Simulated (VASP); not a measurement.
Data:

```yaml
crystal:
  lattice:
    - [0.00000, 2.65582, 2.65582]
    - [2.65582, 0.00000, 2.65582]
    - [2.65582, 2.65582, 0.00000]
  atoms:
    - { symbol: Co, position: [0.00000, 0.00000, 0.00000] }
    - { symbol: Si, position: [0.25000, 0.25000, 0.25000] }
    - { symbol: Si, position: [0.75000, 0.75000, 0.75000] }
```

All values below come from PBEsol GGA, VASP's PBE PAW potentials (set 64) (plane waves; VASP). Settings: 480 eV cut-off, 14×14×14 Γ-centred mesh, first-order Methfessel-Paxton smearing of 0.10 eV, potentials Co Si.

Each row applies one change to this cell, which was relaxed at other settings and keeps the small stress of the first row; at a fixed cut-off the stress holds a Pulay part, so it need not integrate to ΔE exactly. Stress is in GPa, positive when the cell is compressed.

| change | ΔE (meV/atom) | σxx | σyy | σzz | largest shear component, with its sign (GPa) | largest force (eV/Å) |
|---|---|---|---|---|---|---|
| none | 0.0 | 0.14 | 0.14 | 0.14 | 0.00 | 0.000 |
| atom 3 (Si) moved by 0.020 Å along z | 0.6 | 0.16 | 0.16 | 0.17 | 0.81 | 0.185 |
| atom 3 (Si) moved by -0.020 Å along z | 0.6 | 0.16 | 0.16 | 0.17 | -0.81 | 0.185 |
| atom 3 (Si) moved by 0.040 Å along z | 2.4 | 0.23 | 0.23 | 0.26 | 1.62 | 0.373 |
| atom 3 (Si) moved by -0.040 Å along z | 2.4 | 0.23 | 0.23 | 0.26 | -1.62 | 0.373 |
| atom 3 (Si) moved by 0.070 Å along z | 7.5 | 0.41 | 0.41 | 0.52 | 2.81 | 0.660 |
| atom 3 (Si) moved by -0.070 Å along z | 7.5 | 0.41 | 0.41 | 0.52 | -2.81 | 0.660 |
| atom 3 (Si) moved by 0.100 Å along z | 15.5 | 0.69 | 0.69 | 0.95 | 3.99 | 0.939 |
| atom 3 (Si) moved by -0.100 Å along z | 15.5 | 0.69 | 0.69 | 0.95 | -3.99 | 0.939 |
| atom 3 (Si) moved by 0.140 Å along z | 30.5 | 1.19 | 1.19 | 1.84 | 5.58 | 1.310 |
| atom 3 (Si) moved by -0.140 Å along z | 30.5 | 1.19 | 1.19 | 1.84 | -5.58 | 1.310 |
| atom 3 (Si) moved by 0.180 Å along z | 50.6 | 1.86 | 1.86 | 3.03 | 7.25 | 1.696 |
| atom 3 (Si) moved by -0.180 Å along z | 50.6 | 1.86 | 1.86 | 3.03 | -7.25 | 1.696 |

Failed runs are left out, and for metals the shear rows, which the mesh's noise covers.

The compound is CoSi2 in the fluorite structure. The run is not spin-polarised, so no magnetic state was tried. The electron count is odd and the run is not spin-polarised, which forces a metal.
